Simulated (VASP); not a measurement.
VASP input:

File POSCAR:
```
Sn
1
    0.0000000000     3.2445000000     3.2445000000
    3.2445000000     0.0000000000     3.2445000000
    3.2445000000     3.2445000000     0.0000000000
Sn
2
Direct
  0.0000000000   0.0000000000   0.0000000000
  0.2500000000   0.2500000000   0.2500000000
```

### INCAR
```
SYSTEM = Sn
PREC = Accurate
ENCUT = 400
EDIFF = 1E-6
NELM = 100
ALGO = Normal
LREAL = .FALSE.
LASPH = .TRUE.
ISMEAR = 0
SIGMA = 0.05
GGA = PE
LMAXMIX = 4
LWAVE = .FALSE.
LCHARG = .FALSE.
ISIF = 2
```

KPOINTS:
```
k-points along high-symmetry lines
6
Line-mode
Reciprocal
  0.000000   0.000000   0.000000 ! GAMMA
  0.500000   0.000000   0.500000 ! X

  0.500000   0.000000   0.500000 ! X
  0.625000   0.250000   0.625000 ! U

  0.375000   0.375000   0.750000 ! K
  0.000000   0.000000   0.000000 ! GAMMA

  0.000000   0.000000   0.000000 ! GAMMA
  0.500000   0.500000   0.500000 ! L

  0.500000   0.500000   0.500000 ! L
  0.500000   0.250000   0.750000 ! W

  0.500000   0.250000   0.750000 ! W
  0.500000   0.000000   0.500000 ! X
```

POTCAR, in this order: Sn_d (PBE.64 set). Program: vasp_std.

What VASP printed:

File standard output:
```
 POSCAR found type information on POSCAR Sn
 POSCAR found :  1 types and       2 ions
 Reading from existing POTCAR
 Reading from existing POTCAR
 LDA part: xc-table for (Slater+PW92), standard interpolation
 POSCAR, INCAR and KPOINTS ok, starting setup
 WAVECAR not read
 entering main loop
       N       E                     dE             d eps       ncg     rms          rms(c)
DAV:   1     0.195780112562E+03    0.19578E+03   -0.13254E+04  1296   0.193E+03
DAV:   2     0.125091942264E+02   -0.18327E+03   -0.18136E+03  1300   0.405E+02
DAV:   3    -0.556288117838E+01   -0.18072E+02   -0.17844E+02  1458   0.139E+02
DAV:   4    -0.615001745448E+01   -0.58714E+00   -0.57972E+00  1438   0.272E+01
DAV:   5    -0.617217356828E+01   -0.22156E-01   -0.22150E-01  1758   0.483E+00    0.319E+00
DAV:   6    -0.611231560000E+01    0.59858E-01   -0.32498E-02  1392   0.174E+00    0.188E+00
DAV:   7    -0.608490160938E+01    0.27414E-01   -0.65670E-02  1646   0.212E+00    0.162E-01
DAV:   8    -0.608785304394E+01   -0.29514E-02   -0.56139E-03  1382   0.599E-01    0.297E-02
DAV:   9    -0.608798129249E+01   -0.12825E-03   -0.23029E-04  1506   0.123E-01    0.130E-02
DAV:  10    -0.608800767012E+01   -0.26378E-04   -0.41360E-05  1374   0.491E-02    0.511E-03
DAV:  11    -0.608801079747E+01   -0.31274E-05   -0.57852E-06  1106   0.156E-02    0.166E-03
DAV:  12    -0.608801073101E+01    0.66465E-07   -0.25159E-07   860   0.490E-03
   1 F= -.60880107E+01 E0= -.60843900E+01  d E =-.724149E-02
```

**OUTCAR**
```
------------------------ aborting loop because EDIFF is reached ----------------------------------------
  FORCE on cell =-STRESS in cart. coord.  units (eV):
  Direction    XX          YY          ZZ          XY          YZ          ZX
  --------------------------------------------------------------------------------------
  Total        4.0555090      4.0555090      4.0555090      0.0000000      0.0000000     -0.0000000
  in kB       95.1223621     95.1223621     95.1223621      0.0000000      0.0000000     -0.0000000
  external PRESSURE =      95.1223621 kB  Pullay stress =       0.0000000 kB
  volume of cell :       68.31
      direct lattice vectors                 reciprocal lattice vectors
     0.000000000  3.244500000  3.244500000    -0.154106950  0.154106950  0.154106950
     3.244500000  0.000000000  3.244500000     0.154106950 -0.154106950  0.154106950
     3.244500000  3.244500000  0.000000000     0.154106950  0.154106950 -0.154106950
 POSITION                                       TOTAL-FORCE (eV/Angst)
 -----------------------------------------------------------------------------------
      0.00000      0.00000      0.00000         0.000000      0.000000      0.000000
      1.62225      1.62225      1.62225        -0.000000     -0.000000     -0.000000
 -----------------------------------------------------------------------------------
    total drift:                                0.000000      0.000000      0.000000
  FREE ENERGIE OF THE ION-ELECTRON SYSTEM (eV)
  ---------------------------------------------------
  free  energy   TOTEN  =        -6.0880107310 eV

  energy  without entropy=       -6.0807692365  energy(sigma->0) =       -6.08438998
```
(Selected blocks of OUTCAR.)

Task: The run ends quietly. Is anything wrong with it?

Result: The cause: a line-mode KPOINTS file was used for a self-consistent run. The run ends without an error. Against the sound run, the energy per atom (σ→0) rises by 0.739 eV/atom; the pressure rises by 6.08 GPa. To mend it, correct KPOINTS.
**KPOINTS**
```
Automatic mesh
0
Gamma
5 5 5
0 0 0
```
The mended run (PBE GGA, plane waves, VASP's PBE PAW potentials (set 64)) converges, and its OSZICAR ends with
```
   1 F= -.75633700E+01 E0= -.75625884E+01  d E =-.156318E-02
```

The compound is Sn in the diamond structure, grey tin, stable below 13 °C. The cell was not relaxed at this level.
